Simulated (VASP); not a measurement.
# LaN (P-6m2) in VASP: further runs

LaN is run at these levels: PBE; tasks: single point.

Program: VASP 6.6.1. These are calculated values, not measurements. Logs are shortened: lines on timing, memory, paths and dates and some standing lists are left out, and cuts for length are marked.

## Step 1: The cell of the first run

The structure is hexagonal, space group P-6m2 (No. 187). Conventional cell: a = 3.495 Å, b = 3.495 Å, c = 3.196 Å, α = 90.00°, β = 90.00°, γ = 120.00°. Within 3.5 Å of La (site symmetry -6m2) lie 6 N at 2.57 Å and 8 La at 3.20 to 3.50 Å. Within 3.5 Å of N (site symmetry -6m2) lie 6 La at 2.57 Å and 8 N at 3.20 to 3.50 Å.

## Step 2: Single point, PBE (16.91 Å³/atom)

The input, INCAR:

```
  PREC = Accurate
  ENCUT = 600
  EDIFF = 1E-6
  ISMEAR = 0
  SIGMA = 0.05
  LREAL = False
  LASPH = True
  NELM = 200
  ALGO = Normal
  ISIF = 2
  LWAVE = False
  LCHARG = True
  GGA = PE
  LELF = True
  LVHAR = True
  NBANDS = 15
  GGA_COMPAT = False
  LMAXMIX = 6
```

The input, KPOINTS:

```
Automatic mesh
0
Gamma
  12 12 10
```

The input, POSCAR:

```
LaN
1.0
    3.4951817024      0.0000000000      0.0000000000
   -1.7475908512      3.0269161451      0.0000000000
    0.0000000000      0.0000000000      3.1964525058
La N
1 1
Direct
    0.0000000000      0.0000000000      0.0000000000
    0.6666666667      0.3333333333      0.5000000000
```

Potentials or basis: VASP PAW PBE potentials, release 64 (La, N).

Started as:

```sh
> cat potpaw_PBE.64/La/POTCAR potpaw_PBE.64/N/POTCAR > POTCAR
> mpirun -np 1 vasp_std > vasp.out
```

OUTCAR:

```text
PREC = Accurate
   ENCUT = 600
   EDIFF = 1E-6
   ISMEAR = 0
   LREAL = False
   LASPH = True
   NELM = 200
   ISIF = 2
   GGA = PE

 ion  position               nearest neighbor table
   1  0.000  0.000  0.000-   2 2.57   2 2.57   2 2.57   2 2.57   2 2.57   2 2.57
   2  0.667  0.333  0.500-   1 2.57   1 2.57   1 2.57   1 2.57   1 2.57   1 2.57

  LATTYP: Found a hexagonal cell.
 ALAT       =     3.4951817024
 C/A-ratio  =     0.9145311397

  Lattice vectors:

 A1 = (   3.4951817024,   0.0000000000,   0.0000000000)
 A2 = (  -1.7475908512,   3.0269161451,   0.0000000000)
 A3 = (   0.0000000000,   0.0000000000,   3.1964525058)

Analysis of symmetry for initial positions (statically):
=====================================================================
 Subroutine PRICEL returns:
 Original cell was already a primitive cell.

 Routine SETGRP: Setting up the symmetry group for a
 hexagonal supercell.

 Subroutine GETGRP returns: Found 12 space group operations
 (whereof 12 operations were pure point group operations)
 out of a pool of 24 trial point group operations.

The static configuration has the point symmetry D_3h.

Analysis of symmetry for dynamics (positions and initial velocities):
=====================================================================
 Subroutine PRICEL returns:
 Original cell was already a primitive cell.

 Routine SETGRP: Setting up the symmetry group for a
 hexagonal supercell.

 Subroutine GETGRP returns: Found 12 space group operations
 (whereof 12 operations were pure point group operations)
 out of a pool of 24 trial point group operations.

The dynamic configuration has the point symmetry D_3h.

 Subroutine INISYM returns: Found 12 space group operations
 (whereof 12 operations are pure point group operations),
 and found     1 'primitive' translations

----------------------------------------------------------------------------------------

                                     Primitive cell

  volume of cell :      33.8173

  direct lattice vectors                    reciprocal lattice vectors
     3.495181702  0.000000000  0.000000000     0.286108158  0.165184622  0.000000000
    -1.747590851  3.026916145  0.000000000     0.000000000  0.330369244  0.000000000
     0.000000000  0.000000000  3.196452506     0.000000000  0.000000000  0.312846819

  length of vectors
     3.495181702  3.495181702  3.196452506     0.330369244  0.330369244  0.312846819

  position of ions in fractional coordinates (direct lattice)
     0.000000000  0.000000000  0.000000000
     0.666666667  0.333333333  0.500000000

  ion indices of the primitive-cell ions
   primitive index   ion index
                 1           1
                 2           2

----------------------------------------------------------------------------------------

 KPOINTS: Automatic mesh

Automatic generation of k-mesh.
 Grid dimensions read from file:
 generate k-points for:   12   12   10

 Generating k-lattice:

  Cartesian coordinates                     Fractional coordinates (reciprocal lattice)
     0.023842347  0.013765385  0.000000000     0.083333333  0.000000000  0.000000000
     0.000000000  0.027530770  0.000000000     0.000000000  0.083333333  0.000000000
     0.000000000  0.000000000  0.031284682     0.000000000  0.000000000  0.100000000

  Length of vectors
     0.027530770  0.027530770  0.031284682

  Shift w.r.t. Gamma in fractional coordinates (k-lattice)
     0.000000000  0.000000000  0.000000000

 Subroutine IBZKPT returns following result:
 ===========================================

 Found    114 irreducible k-points:

 Following reciprocal coordinates:
            Coordinates               Weight
  0.000000  0.000000  0.000000      1.000000
  0.083333  0.000000  0.000000      6.000000
  0.166667  0.000000  0.000000      6.000000
  0.250000  0.000000  0.000000      6.000000
  0.333333 -0.000000  0.000000      6.000000
  0.416667 -0.000000  0.000000      6.000000
[... 16 lines left out ...]
  0.250000  0.000000  0.100000     12.000000
  0.333333 -0.000000  0.100000     12.000000
 [... further k-points ...]
   k-points           NKPTS =    114   k-points in BZ     NKDIM =    114   number of bands    NBANDS=     15
   number of dos      NEDOS =    301   number of ions     NIONS =      2
   total plane-waves  NPLWV =  21952
   dimension x,y,z NGX =    28 NGY =   28 NGZ =   28
   dimension x,y,z NGXF=    56 NGYF=   56 NGZF=   56
   ions per type =               1   1
   NGX,Y,Z   is equivalent  to a cutoff of  13.32, 13.32, 14.56 a.u.
   NGXF,Y,Z  is equivalent  to a cutoff of  26.64, 26.64, 29.13 a.u.
 SYSTEM =  unknown system
   PREC   = accura    normal or accurate (medium, high low for compatibility)
   ISTART =      0    job   : 0-new  1-cont  2-samecut
   ICHARG =      2    charge: 1-file 2-atom 10-const
   ISPIN  =      1    spin polarized calculation?
   LNONCOLLINEAR =      F non collinear calculations
   LSORBIT =      F    spin-orbit coupling
   LASPH  =      T    aspherical Exc in radial PAW
   ENCUT  =  600.0 eV  44.10 Ry    6.64 a.u.   6.98  6.98  6.38*2*pi/ulx,y,z
   NELM   =    200;   NELMIN=  2; NELMDL= -5     # of ELM steps
   EDIFF  = 0.1E-05   stopping-criterion for ELM
   LREAL  =      F    real-space projection
   EDIFFG = 0.1E-04   stopping-criterion for IOM
   NSW    =      0    number of steps for IOM
   IBRION =     -1    ionic relax: 0-MD 1-quasi-New 2-CG
   NFREE  =      0    steps in history (QN), initial steepest desc. (CG)
   ISIF   =      2    stress and relaxation
   ISYM   =      2    0-nonsym 1-usesym 2-fastsym
   POTIM  = 0.5000    time-step for ionic-motion
   TEBEG  =    0.0;   TEEND  =   0.0 temperature during run
   PSTRESS=    0.0 pullay stress
   NELECT =      16.0000    total number of electrons
   NUPDOWN=      -1.0000    fix difference up-down
   EMIN   =  10.00;   EMAX   =-10.00  energy-range for DOS
   EFERMI =   0.00;   METHOD = LEGACY
   ISMEAR =     0;   SIGMA  =   0.05  broadening in eV -4-tet -1-fermi 0-gaus
   EFERMI_NEDOS =   21; number of points for ismear=-14 and -15
   IALGO  =     38    algorithm
   IMIX   =      4    mixing-type and parameters
     AMIX     =   0.40;   BMIX     =  1.00
     AMIX_MAG =   1.60;   BMIX_MAG =  1.00
  volume/ion in A,a.u.               =      16.91       114.11
  Fermi-wavevector in a.u.,A,eV,Ry     =   1.275661  2.410650 22.140918  1.627312
  Thomas-Fermi vector in A             =   2.408361
   LORBIT       =      0    0 simple, 1 ext, 2 COOP (PROOUT), +10 PAW based schemes
   GGA     = PE    functional components
   LHFCALC =     F    Hartree Fock is set to
   AEXX    =    0.0000 exact exchange contribution
   IVDW    =     0    specifies the selected vdW correction
   LEPSILON=     F    determine dielectric tensor
   LRPA    =     F    only Hartree local field effects (RPA)
 non-spin polarized calculation
 Gauss-broadening in eV      SIGMA  =   0.05
  energy-cutoff  :      600.00
  volume of cell :       33.82
 maximum number of plane-waves:      1147
 NGX is ok and might be reduce to    28
   NGX = 13   NGY = 13   NGZ = 13

 number of electron      15.9999998 magnetization

 Free energy of the ion-electron system (eV)
  ---------------------------------------------------
  ext. energy  EPLUGINS =         0.00000000
  ---------------------------------------------------
  free energy    TOTEN  =       -15.29425057 eV

  energy without entropy =      -15.29385657  energy(sigma->0) =      -15.29405357

 E-fermi :   9.5025     XC(G=0): -11.0725

 val. band max:        9.4984560080   @ k =   0.0833   0.0833   0.0000
 cond. band min:       9.5460402920   @ k =   0.3333   0.3333   0.4000
 fundamental gap:      0.0475842840
 Fermi energy:         9.5025170482

 k-point     1 :       0.0000    0.0000    0.0000
  band No.  band energies     occupation
      1     -22.4122      2.00000
      2      -5.2068      2.00000
      3      -5.2068      2.00000
      4      -4.9365      2.00000
      5      -2.9979      2.00000
      6       7.6994      2.00000
      7       7.6994      2.00000
      8       9.0745      2.00000
      9       9.4761      1.54531
     10      11.3555      0.00000
     11      12.7733      0.00000
     12      12.7733      0.00000
     13      13.1110      0.00000
     14      13.1110      0.00000
     15      13.5264      0.00000

 k-point     2 :       0.0833    0.0000    0.0000
  band No.  band energies     occupation
      1     -22.3908      2.00000
      2      -5.5192      2.00000
      3      -5.2447      2.00000
      4      -4.9133      2.00000
      5      -2.7587      2.00000
      6       7.5164      2.00000
      7       7.7995      2.00000
      8       9.2224      2.00000
      9       9.3599      1.99995
     10      11.5671      0.00000
     11      12.7413      0.00000
     12      12.7514      0.00000
     13      13.1051      0.00000
     14      13.1273      0.00000
     15      13.5129      0.00000

 k-point     3 :       0.1667    0.0000    0.0000
  band No.  band energies     occupation
      1     -22.3315      2.00000
      2      -6.1748      2.00000
      3      -5.3459      2.00000
      4      -4.8492      2.00000
      5      -2.3063      2.00000
      6       7.1549      2.00000
      7       8.0649      2.00000
      8       9.0550      2.00000
      9       9.6130      0.00178
     10      11.8377      0.00000
     11      12.6986      0.00000
     12      12.7439      0.00000
     13      13.0930      0.00000
     14      13.1736      0.00000
     15      13.4980      0.00000
[... 343 lines left out ...]
 k-point    23 :       0.2500    0.0000    0.1000
  band No.  band energies     occupation
      1     -22.2143      2.00000
      2      -6.8205      2.00000
      3      -5.4437      2.00000
      4      -5.1517      2.00000
      5      -1.7476      2.00000
      6       6.9277      2.00000
      7       8.3268      2.00000
      8       8.4551      2.00000
      9      10.3276      0.00000
     10      11.9439      0.00000
     11      12.6406      0.00000
     12      12.8630      0.00000
     13      13.1267      0.00000
     14      13.2109      0.00000
     15      13.5628      0.00000

 k-point    24 :       0.3333   -0.0000    0.1000
  band No.  band energies     occupation
      1     -22.1298      2.00000
      2      -7.3767      2.00000
      3      -5.5700      2.00000
      4      -5.0281      2.00000
      5      -1.5710      2.00000
      6       6.7178      2.00000
      7       8.2406      2.00000
      8       8.5646      2.00000
      9      10.4059      0.00000
     10      12.1161      0.00000
     11      12.6349      0.00000
     12      12.9553      0.00000
     13      13.1629      0.00000
     14      13.2762      0.00000
     15      13.6092      0.00000

 [... further k-points ...]

------------------------ aborting loop because EDIFF is reached ----------------------------------------

  FORCE on cell =-STRESS in cart. coord.  units (eV):
  Direction    XX          YY          ZZ          XY          YZ          ZX
  --------------------------------------------------------------------------------------
  -------------------------------------------------------------------------------------
  Total        1.4090838      1.4090838      1.4013833      0.0000000      0.0000000      0.0000000
  in kB       66.7588751     66.7588751     66.3940426      0.0000000      0.0000000      0.0000000
  external PRESSURE =      66.6372642 kB  Pullay stress =       0.0000000 kB

 VOLUME and BASIS-vectors are now :
 -----------------------------------------------------------------------------
  energy-cutoff  :      600.00
  volume of cell :       33.82
      direct lattice vectors                 reciprocal lattice vectors
     3.495181702  0.000000000  0.000000000     0.286108158  0.165184622  0.000000000
    -1.747590851  3.026916145  0.000000000     0.000000000  0.330369244  0.000000000
     0.000000000  0.000000000  3.196452506     0.000000000  0.000000000  0.312846819

 POSITION                                       TOTAL-FORCE (eV/Angst)
 -----------------------------------------------------------------------------------
      0.00000      0.00000      0.00000        -0.000000     -0.000000      0.000000
      1.74759      1.00897      1.59823         0.000000      0.000000      0.000000
 -----------------------------------------------------------------------------------
    total drift:                               -0.000000      0.000000      0.000000

  FREE ENERGIE OF THE ION-ELECTRON SYSTEM (eV)
  ---------------------------------------------------
  free  energy   TOTEN  =       -15.2942505727 eV

  energy  without entropy=      -15.2938565679  energy(sigma->0) =      -15.29405357
```

It took 76 s on 1 thread of Intel Xeon 8481C, shared host; peak memory 0.23 GiB.

Results:

```
Free energy            : -15.2943 eV
Pressure               : 6.7 GPa
Band gap on the k mesh : zero (bands 8 and 9 overlap by 0.36 eV)
```

Caveat: the cell stands under pressure; semilocal functionals underestimate gaps, and a narrow one can read as zero; spin-orbit coupling is left out, which moves the levels of the heavy elements.

## Step 3: Single point, PBE (19.15 Å³/atom)

This run uses another cell than the first one, of 19.15 Å³/atom.

The input, INCAR:

```
SYSTEM = LaN
PREC = Accurate
ENCUT = 600
EDIFF = 1E-6
ISMEAR = 0
SIGMA = 0.05
LREAL = .FALSE.
LASPH = .TRUE.
NELM = 200
ALGO = Normal
ISIF = 2
LWAVE = .FALSE.
LCHARG = .FALSE.
GGA = PE
NBANDS = 15
GGA_COMPAT = .FALSE.
LMAXMIX = 6
```

The input, KPOINTS:

```
Automatic mesh
0
G
  12 12 10
  0 0 0
```

The input, POSCAR:

```
LaN
1.0
    3.6544818025      0.0000000000      0.0000000000
   -1.8272409013      3.1648740786      0.0000000000
    0.0000000000      0.0000000000      3.3106108500
La N
1 1
Direct
    0.0000000000      0.0000000000      0.0000000000
    0.6666666667      0.3333333333      0.5000000000
```

Potentials or basis: VASP PAW PBE potentials, release 64 (La, N).

Started as:

```sh
> cat potpaw_PBE.64/La/POTCAR potpaw_PBE.64/N/POTCAR > POTCAR
> mpirun -np 1 vasp_std > vasp.out
```

Run time: 77 s. Hardware: 1 thread of Intel Xeon 8481C, shared host; peak memory 0.25 GiB.

It converged, with:

```yaml
Free_energy: -15.2791 eV
Pressure: -6.7 GPa
Band_gap_on_the_k_mesh: zero (bands 8 and 9 overlap by 0.15 eV)
```

Levels at points of the mesh, in eV from the Fermi level:
```tsv
k point	band 6	band 7	band 8	band 9	band 10	band 11
(0.00, 0.00, 0.00)	-1.45	-1.45	-0.14	0.06	1.73	2.95
(0.50, 0.00, 0.00)	-2.51	-1.12	-0.44	0.32	2.72	2.85
(0.00, 0.00, 0.50)	-3.10	-1.22	-1.22	2.20	2.79	3.03
(0.50, 0.00, 0.50)	-2.35	-2.06	-1.76	2.75	2.96	2.97
```

Caveat: the cell stands under tension; semilocal functionals underestimate gaps, and a narrow one can read as zero; spin-orbit coupling is left out, which moves the levels of the heavy elements.

The gap in the log of VASP goes by the Fermi energy; the results here count the filled bands.